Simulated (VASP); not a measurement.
OSZICAR of a VASP run on BaZrO3 (cubic perovskite):

OSZICAR:
```
       N       E                     dE             d eps       ncg     rms          rms(c)
DAV:   1     0.356303756040E+03    0.35630E+03   -0.24945E+04   480   0.189E+03
DAV:   2    -0.275324925577E+02   -0.38384E+03   -0.37786E+03   592   0.417E+02
DAV:   3    -0.499190689012E+02   -0.22387E+02   -0.22364E+02   744   0.996E+01
DAV:   4    -0.504940709833E+02   -0.57500E+00   -0.57487E+00   720   0.128E+01
DAV:   5    -0.505051652977E+02   -0.11094E-01   -0.11094E-01   672   0.130E+00    0.307E+01
DAV:   6    -0.437515385410E+02    0.67536E+01   -0.42852E+01   584   0.421E+01    0.143E+01
DAV:   7    -0.436699216509E+02    0.81617E-01   -0.32379E+00   712   0.105E+01    0.806E+00
DAV:   8    -0.436314877665E+02    0.38434E-01   -0.30070E-01   664   0.447E+00    0.685E-01
DAV:   9    -0.436297394408E+02    0.17483E-02   -0.46801E-02   688   0.128E+00    0.457E-01
DAV:  10    -0.436303437343E+02   -0.60429E-03   -0.12744E-02   672   0.102E+00    0.216E-01
DAV:  11    -0.436300514928E+02    0.29224E-03   -0.17223E-03   608   0.379E-01    0.283E-02
DAV:  12    -0.436300675242E+02   -0.16031E-04   -0.95790E-05   672   0.757E-02    0.267E-02
DAV:  13    -0.436300674818E+02    0.42426E-07   -0.86692E-06   704   0.227E-02
   1 F= -.43630067E+02 E0= -.43630067E+02  d E =-.436301E+02
```

### Question
Which electronic solver shows in the log?

### Answer
It is blocked Davidson (ALGO = Normal, or the opening steps of other solvers). The INCAR had ALGO = Normal.

### Question
Can the final energy be trusted as converged?

### Answer
The calculation finished and met its thresholds. It stopped with EDIFF = 1E-6, NELM = 100, NSW = 40 and EDIFFG = -0.02 after 1 ionic step (PBEsol GGA, plane waves, VASP's PBE PAW potentials (set 64)).

The compound is BaZrO3 in the cubic perovskite structure. The run was free to relax the cell (ISIF = 3), but met its force threshold at the first step and kept the starting cell, a = 4.19 Å.
